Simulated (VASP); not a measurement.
# YSb (F-43m) in VASP: a series of runs

One crystal, YSb, is run at these levels: PBEsol, HSE06; tasks: single point.

Program: VASP 6.6.1. These are calculated values, not measurements. Logs are shortened: lines on timing, memory, paths and dates and some standing lists are left out, and cuts for length are marked.

## Step 1: The crystal as given

The structure is cubic, space group F-43m (No. 216). The conventional cell has a = 6.937 Å, b = 6.937 Å, c = 6.937 Å, α = 90.00°, β = 90.00°, γ = 90.00°. Around Y (site symmetry -43m) lie 4 Sb at 3.00 Å. Around Sb (site symmetry -43m) lie 4 Y at 3.00 Å.

The cell was built by a generator and needn't be a form met in nature.

## Step 2: Single point, PBEsol

INCAR reads:

```
  PREC = Accurate
  ENCUT = 520
  EDIFF = 1E-6
  ISMEAR = 0
  SIGMA = 0.01
  LREAL = False
  LASPH = True
  NELM = 60
  ALGO = Normal
  ISIF = 2
  LWAVE = False
  LCHARG = False
  GGA = PS
  NBANDS = 15
```

KPOINTS reads:

```
regular mesh
0
Gamma
  4 4 4
```

POSCAR reads:

```
YSb
1.0
    0.0000000000      3.4682596669      3.4682596669
    3.4682596669      0.0000000000      3.4682596669
    3.4682596669      3.4682596669      0.0000000000
Y Sb
1 1
Direct
    0.0000000000      0.0000000000      0.0000000000
    0.2500000000      0.2500000000      0.2500000000
```

Potentials or basis: VASP PAW PBE potentials, release 64 (Y_sv, Sb).

Run with:

```bash
$ cat potpaw_PBE.64/Y_sv/POTCAR potpaw_PBE.64/Sb/POTCAR > POTCAR
$ mpirun -np 1 vasp_std > vasp.out
```

OUTCAR:

```text
PREC = Accurate
   ENCUT = 520
   EDIFF = 1E-6
   ISMEAR = 0
   LREAL = False
   LASPH = True
   NELM = 60
   ISIF = 2
   GGA = PS

 ion  position               nearest neighbor table
   1  0.000  0.000  0.000-   2 3.00   2 3.00   2 3.00   2 3.00
   2  0.250  0.250  0.250-   1 3.00   1 3.00   1 3.00   1 3.00

  LATTYP: Found a face centered cubic cell.
 ALAT       =     6.9365193338

  Lattice vectors:

 A1 = (   0.0000000000,   3.4682596669,   3.4682596669)
 A2 = (   3.4682596669,   0.0000000000,   3.4682596669)
 A3 = (   3.4682596669,   3.4682596669,   0.0000000000)

Analysis of symmetry for initial positions (statically):
=====================================================================
 Subroutine PRICEL returns:
 Original cell was already a primitive cell.

 Routine SETGRP: Setting up the symmetry group for a
 face centered cubic supercell.

 Subroutine GETGRP returns: Found 24 space group operations
 (whereof 24 operations were pure point group operations)
 out of a pool of 48 trial point group operations.

The static configuration has the point symmetry T_d .

Analysis of symmetry for dynamics (positions and initial velocities):
=====================================================================
 Subroutine PRICEL returns:
 Original cell was already a primitive cell.

 Routine SETGRP: Setting up the symmetry group for a
 face centered cubic supercell.

 Subroutine GETGRP returns: Found 24 space group operations
 (whereof 24 operations were pure point group operations)
 out of a pool of 48 trial point group operations.

The dynamic configuration has the point symmetry T_d .

 Subroutine INISYM returns: Found 24 space group operations
 (whereof 24 operations are pure point group operations),
 and found     1 'primitive' translations

----------------------------------------------------------------------------------------

                                     Primitive cell

  volume of cell :      83.4382

  direct lattice vectors                    reciprocal lattice vectors
     0.000000000  3.468259667  3.468259667    -0.144164523  0.144164523  0.144164523
     3.468259667  0.000000000  3.468259667     0.144164523 -0.144164523  0.144164523
     3.468259667  3.468259667  0.000000000     0.144164523  0.144164523 -0.144164523

  length of vectors
     4.904859859  4.904859859  4.904859859     0.249700278  0.249700278  0.249700278

  position of ions in fractional coordinates (direct lattice)
     0.000000000  0.000000000  0.000000000
     0.250000000  0.250000000  0.250000000

  ion indices of the primitive-cell ions
   primitive index   ion index
                 1           1
                 2           2

----------------------------------------------------------------------------------------

 KPOINTS: regular mesh

Automatic generation of k-mesh.
 Grid dimensions read from file:
 generate k-points for:    4    4    4

 Generating k-lattice:

  Cartesian coordinates                     Fractional coordinates (reciprocal lattice)
    -0.036041131  0.036041131  0.036041131     0.250000000  0.000000000  0.000000000
     0.036041131 -0.036041131  0.036041131     0.000000000  0.250000000  0.000000000
     0.036041131  0.036041131 -0.036041131     0.000000000  0.000000000  0.250000000

  Length of vectors
     0.062425070  0.062425070  0.062425070

  Shift w.r.t. Gamma in fractional coordinates (k-lattice)
     0.000000000  0.000000000  0.000000000

 Subroutine IBZKPT returns following result:
 ===========================================

 Found      8 irreducible k-points:

 Following reciprocal coordinates:
            Coordinates               Weight
  0.000000  0.000000  0.000000      1.000000
  0.250000  0.000000  0.000000      8.000000
  0.500000  0.000000  0.000000      4.000000
  0.250000  0.250000  0.000000      6.000000
  0.500000  0.250000  0.000000     24.000000
 -0.250000  0.250000  0.000000     12.000000
  0.500000  0.500000  0.000000      3.000000
 -0.250000  0.500000  0.250000      6.000000
   k-points           NKPTS =      8   k-points in BZ     NKDIM =      8   number of bands    NBANDS=     15
   number of dos      NEDOS =    301   number of ions     NIONS =      2
   total plane-waves  NPLWV =  46656
   dimension x,y,z NGX =    36 NGY =   36 NGZ =   36
   dimension x,y,z NGXF=    72 NGYF=   72 NGZF=   72
   ions per type =               1   1
   NGX,Y,Z   is equivalent  to a cutoff of  12.20, 12.20, 12.20 a.u.
   NGXF,Y,Z  is equivalent  to a cutoff of  24.40, 24.40, 24.40 a.u.
 SYSTEM =  unknown system
   PREC   = accura    normal or accurate (medium, high low for compatibility)
   ISTART =      0    job   : 0-new  1-cont  2-samecut
   ICHARG =      2    charge: 1-file 2-atom 10-const
   ISPIN  =      1    spin polarized calculation?
   LNONCOLLINEAR =      F non collinear calculations
   LSORBIT =      F    spin-orbit coupling
   LASPH  =      T    aspherical Exc in radial PAW
   ENCUT  =  520.0 eV  38.22 Ry    6.18 a.u.   9.12  9.12  9.12*2*pi/ulx,y,z
   NELM   =     60;   NELMIN=  2; NELMDL= -5     # of ELM steps
   EDIFF  = 0.1E-05   stopping-criterion for ELM
   LREAL  =      F    real-space projection
   EDIFFG = 0.1E-04   stopping-criterion for IOM
   NSW    =      0    number of steps for IOM
   IBRION =     -1    ionic relax: 0-MD 1-quasi-New 2-CG
   NFREE  =      0    steps in history (QN), initial steepest desc. (CG)
   ISIF   =      2    stress and relaxation
   ISYM   =      2    0-nonsym 1-usesym 2-fastsym
   POTIM  = 0.5000    time-step for ionic-motion
   TEBEG  =    0.0;   TEEND  =   0.0 temperature during run
   PSTRESS=    0.0 pullay stress
   NELECT =      16.0000    total number of electrons
   NUPDOWN=      -1.0000    fix difference up-down
   EMIN   =  10.00;   EMAX   =-10.00  energy-range for DOS
   EFERMI =   0.00;   METHOD = LEGACY
   ISMEAR =     0;   SIGMA  =   0.01  broadening in eV -4-tet -1-fermi 0-gaus
   EFERMI_NEDOS =   21; number of points for ismear=-14 and -15
   IALGO  =     38    algorithm
   IMIX   =      4    mixing-type and parameters
     AMIX     =   0.40;   BMIX     =  1.00
     AMIX_MAG =   1.60;   BMIX_MAG =  1.00
  volume/ion in A,a.u.               =      41.72       281.53
  Fermi-wavevector in a.u.,A,eV,Ry     =   0.944046  1.783989 12.125827  0.891223
  Thomas-Fermi vector in A             =   2.071813
   LORBIT       =      0    0 simple, 1 ext, 2 COOP (PROOUT), +10 PAW based schemes
   GGA     = PS    functional components
   LHFCALC =     F    Hartree Fock is set to
   AEXX    =    0.0000 exact exchange contribution
   IVDW    =     0    specifies the selected vdW correction
   LEPSILON=     F    determine dielectric tensor
   LRPA    =     F    only Hartree local field effects (RPA)
 non-spin polarized calculation
 Gauss-broadening in eV      SIGMA  =   0.01
  energy-cutoff  :      520.00
  volume of cell :       83.44
 maximum number of plane-waves:      2272
   NGX = 19   NGY = 19   NGZ = 19

 number of electron      15.9999999 magnetization

 Free energy of the ion-electron system (eV)
  ---------------------------------------------------
  ext. energy  EPLUGINS =         0.00000000
  ---------------------------------------------------
  free energy    TOTEN  =       -12.47536897 eV

  energy without entropy =      -12.47536897  energy(sigma->0) =      -12.47536897

 E-fermi :   1.6432     XC(G=0):  -8.1518

 val. band max:        1.5633217855   @ k =   0.5000   0.5000   0.0000
 cond. band min:       2.9481734767   @ k =   0.5000   0.5000   0.0000
 fundamental gap:      1.3848516912
 Fermi energy:         1.6432255250

 k-point     1 :       0.0000    0.0000    0.0000
  band No.  band energies     occupation
      1     -40.7489      2.00000
      2     -20.7292      2.00000
      3     -20.7292      2.00000
      4     -20.7292      2.00000
      5      -6.3696      2.00000
      6       1.0386      2.00000
      7       1.0386      2.00000
      8       1.0386      2.00000
      9       4.2644      0.00000
     10       4.2845      0.00000
     11       4.2845      0.00000
     12       7.7059      0.00000
     13       7.7059      0.00000
     14       7.7059      0.00000
     15       8.6708      0.00000

 k-point     2 :       0.2500    0.0000    0.0000
  band No.  band energies     occupation
      1     -40.7483      2.00000
      2     -20.7457      2.00000
      3     -20.7316      2.00000
      4     -20.7316      2.00000
      5      -6.1070      2.00000
      6       0.2936      2.00000
      7       1.1689      2.00000
      8       1.1689      2.00000
      9       4.1816      0.00000
     10       4.1816      0.00000
     11       5.4663      0.00000
     12       5.9304      0.00000
     13       7.0756      0.00000
     14       7.0756      0.00000
     15       8.1588      0.00000

 k-point     3 :       0.5000    0.0000    0.0000
  band No.  band energies     occupation
      1     -40.7477      2.00000
      2     -20.7622      2.00000
      3     -20.7340      2.00000
      4     -20.7340      2.00000
      5      -5.8196      2.00000
      6      -0.1556      2.00000
      7       1.2629      2.00000
      8       1.2629      2.00000
      9       4.3091      0.00000
     10       4.5221      0.00000
     11       4.5221      0.00000
     12       5.8962      0.00000
     13       5.8962      0.00000
     14       6.1278      0.00000
     15       9.7680      0.00000

 k-point     4 :       0.2500    0.2500    0.0000
  band No.  band energies     occupation
      1     -40.7481      2.00000
      2     -20.7462      2.00000
      3     -20.7349      2.00000
      4     -20.7349      2.00000
      5      -6.0184      2.00000
      6       0.1495      2.00000
      7       1.2477      2.00000
      8       1.2477      2.00000
      9       3.4776      0.00000
     10       4.5562      0.00000
     11       6.0382      0.00000
     12       6.2357      0.00000
     13       6.2357      0.00000
     14       6.3040      0.00000
     15       8.3405      0.00000

 k-point     5 :       0.5000    0.2500    0.0000
  band No.  band energies     occupation
      1     -40.7475      2.00000
      2     -20.7588      2.00000
      3     -20.7412      2.00000
      4     -20.7373      2.00000
      5      -5.7299      2.00000
      6       0.0023      2.00000
      7       0.9776      2.00000
      8       1.4028      2.00000
      9       3.4548      0.00000
     10       4.3526      0.00000
     11       4.5954      0.00000
     12       5.6313      0.00000
     13       5.9276      0.00000
     14       7.5936      0.00000
     15       9.1405      0.00000

 k-point     6 :      -0.2500    0.2500    0.0000
  band No.  band energies     occupation
      1     -40.7477      2.00000
      2     -20.7548      2.00000
      3     -20.7414      2.00000
      4     -20.7340      2.00000
      5      -5.8268      2.00000
      6       0.1730      2.00000
      7       0.8080      2.00000
      8       1.3381      2.00000
      9       3.9955      0.00000
     10       4.1481      0.00000
     11       4.6374      0.00000
     12       5.7897      0.00000
     13       6.6787      0.00000
     14       7.3264      0.00000
     15       8.1929      0.00000

 k-point     7 :       0.5000    0.5000    0.0000
  band No.  band energies     occupation
      1     -40.7473      2.00000
      2     -20.7630      2.00000
      3     -20.7406      2.00000
      4     -20.7406      2.00000
      5      -5.6318      2.00000
      6      -0.3116      2.00000
      7       1.5633      2.00000
      8       1.5633      2.00000
      9       2.9482      0.00000
     10       4.1570      0.00000
     11       4.8765      0.00000
     12       5.0565      0.00000
     13       5.0565      0.00000
     14       8.4264      0.00000
     15       9.0675      0.00000

 k-point     8 :      -0.2500    0.5000    0.2500
  band No.  band energies     occupation
      1     -40.7473      2.00000
      2     -20.7585      2.00000
      3     -20.7451      2.00000
      4     -20.7407      2.00000
      5      -5.6330      2.00000
      6       0.3948      2.00000
      7       0.4624      2.00000
      8       1.4770      2.00000
      9       3.0445      0.00000
     10       4.2160      0.00000
     11       4.7022      0.00000
     12       5.2599      0.00000
     13       6.0258      0.00000
     14       9.1487      0.00000
     15       9.1800      0.00000

------------------------ aborting loop because EDIFF is reached ----------------------------------------

  FORCE on cell =-STRESS in cart. coord.  units (eV):
  Direction    XX          YY          ZZ          XY          YZ          ZX
  --------------------------------------------------------------------------------------
  -------------------------------------------------------------------------------------
  Total       -0.6271447     -0.6271447     -0.6271447     -0.0000000     -0.0000000     -0.0000000
  in kB      -12.0424141    -12.0424141    -12.0424141     -0.0000000     -0.0000000     -0.0000000
  external PRESSURE =     -12.0424141 kB  Pullay stress =       0.0000000 kB

 VOLUME and BASIS-vectors are now :
 -----------------------------------------------------------------------------
  energy-cutoff  :      520.00
  volume of cell :       83.44
      direct lattice vectors                 reciprocal lattice vectors
     0.000000000  3.468259667  3.468259667    -0.144164523  0.144164523  0.144164523
     3.468259667  0.000000000  3.468259667     0.144164523 -0.144164523  0.144164523
     3.468259667  3.468259667  0.000000000     0.144164523  0.144164523 -0.144164523

 POSITION                                       TOTAL-FORCE (eV/Angst)
 -----------------------------------------------------------------------------------
      0.00000      0.00000      0.00000         0.000000      0.000000      0.000000
      1.73413      1.73413      1.73413        -0.000000     -0.000000     -0.000000
 -----------------------------------------------------------------------------------
    total drift:                                0.000000      0.000000      0.000000

  FREE ENERGIE OF THE ION-ELECTRON SYSTEM (eV)
  ---------------------------------------------------
  free  energy   TOTEN  =       -12.4753689698 eV

  energy  without entropy=      -12.4753689698  energy(sigma->0) =      -12.47536897
```

Run time: 17 s. Hardware: 1 thread of Intel Xeon Platinum 8488C (Sapphire Rapids), shared host; peak memory 0.21 GiB.

What came out:

| Property | Result |
| --- | --- |
| Free energy | -12.4754 eV |
| Pressure | -1.2 GPa |
| Band gap on the k mesh | 1.38 eV, direct |

Levels at points of the mesh, in eV from the valence-band top:
```tsv
k point	band 5	band 6	band 7	band 8	band 9	band 10	band 11	band 12
(0.00, 0.00, 0.00)	-7.93	-0.52	-0.52	-0.52	2.70	2.72	2.72	6.14
(0.50, 0.00, 0.00)	-7.38	-1.72	-0.30	-0.30	2.75	2.96	2.96	4.33
(0.50, 0.50, 0.00)	-7.20	-1.87	0.00	0.00	1.38	2.59	3.31	3.49
```

Caveat: the PAW data sets were made with another functional, which shifts forces and pressure a little; spin-orbit coupling is left out, which moves the levels of the heavy elements. A k mesh can miss the band edges.

## Step 3: Single point, HSE06

POSCAR is that of step 2.

INCAR.step1 reads:

```
SYSTEM = YSb
PREC = Accurate ; ENCUT = 520
EDIFF = 1E-5 ; ISMEAR = 0
SIGMA = 0.01 ; LREAL = .False.
LASPH = .True. ; NELM = 80
ALGO = Normal ; ISIF = 2
LWAVE = .True. ; GGA = PE
NBANDS = 15
```

INCAR.step2 reads:

```
SYSTEM = YSb
PREC = Accurate ; ENCUT = 520
EDIFF = 1E-7 ; ISMEAR = 0
SIGMA = 0.01 ; LREAL = .False.
LASPH = .True. ; NELM = 80
ALGO = Normal ; ISIF = 2
LWAVE = .False. ; LCHARG = .True.
GGA = PE ; LHFCALC = .True.
HFSCREEN = 0.2079 ; PRECFOCK = Normal
LELF = .True. ; LVHAR = .True.
ISTART = 1 ; NBANDS = 15
```

KPOINTS reads:

```
Automatic mesh
0
Gamma
  4 4 4
  0 0 0
```

Potentials or basis: VASP PAW PBE potentials, release 64 (Y_sv, Sb).

Run with:

```bash
$ cat potpaw_PBE.64/Y_sv/POTCAR potpaw_PBE.64/Sb/POTCAR > POTCAR
$ cp INCAR.step1 INCAR
$ mpirun -np 1 vasp_std > vasp.out
$ cp INCAR.step2 INCAR
$ mpirun -np 1 vasp_std > vasp.out
```

Wall time 24 min (1 thread of Intel Xeon Platinum 8488C (Sapphire Rapids), shared host); peak memory 0.33 GiB.

The run converged. Its results:

| Item | Value |
| --- | --- |
| Free energy | -14.0847 eV |
| Pressure | -0.3 GPa |
| Band gap on the k mesh | 2.14 eV, direct |

Levels at points of the mesh, in eV from the valence-band top:
| k point | band 5 | band 6 | band 7 | band 8 | band 9 | band 10 | band 11 | band 12 |
| --- | --- | --- | --- | --- | --- | --- | --- | --- |
| (0.00, 0.00, 0.00) | -8.64 | -0.49 | -0.49 | -0.49 | 3.57 | 3.75 | 3.75 | 7.16 |
| (0.50, 0.00, 0.00) | -8.01 | -1.82 | -0.24 | -0.24 | 3.65 | 3.98 | 3.98 | 5.29 |
| (0.50, 0.50, 0.00) | -7.79 | -1.96 | 0.00 | 0.00 | 2.14 | 3.49 | 4.47 | 4.50 |

Caveat: the PAW data sets were made with another functional, which shifts forces and pressure a little; spin-orbit coupling is left out, which moves the levels of the heavy elements.
